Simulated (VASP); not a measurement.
A cell of TiB₂ (AlB2 type) near equilibrium:

```xyz
3
Lattice="1.5155 -2.6249 0.0000 1.5155 2.6249 0.0000 0.0000 0.0000 3.2282" Properties=species:S:1:pos:R:3 pbc="T T T"
Ti     0.0000     0.0000     0.0000
B      1.5155     0.8750     1.6141
B      1.5155    -0.8750     1.6141
```

Calculation: PBE GGA, VASP's PBE PAW potentials (set 64) (plane waves; VASP 6.6.1).

```json
[
 {"run": "as it is", "ΔE (meV/atom)": "0.0", "σxx": "0.22", "σyy": "0.22", "σzz": "-0.11", "largest shear component, with its sign (GPa)": "0.00", "largest force (eV/Å)": "0.000"},
 {"run": "after one change", "ΔE (meV/atom)": "15.7", "σxx": "0.86", "σyy": "0.86", "σzz": "0.15", "largest shear component, with its sign (GPa)": "0.00", "largest force (eV/Å)": "0.948"}
]
```
Stress is in GPa, positive when the cell is compressed.

**Question.** Which change was made?
(A) atom 3 (B) moved by 0.100 Å along z
(B) biaxial strain of -2.0 % in the xz plane
(C) biaxial strain of +2.0 % in the yz plane with the ions relaxed
(D) isotropic strain of -2.0 %

**Answer.** A, atom 3 (B) moved by 0.100 Å along z

The compound is TiB2 in the AlB2 type structure.
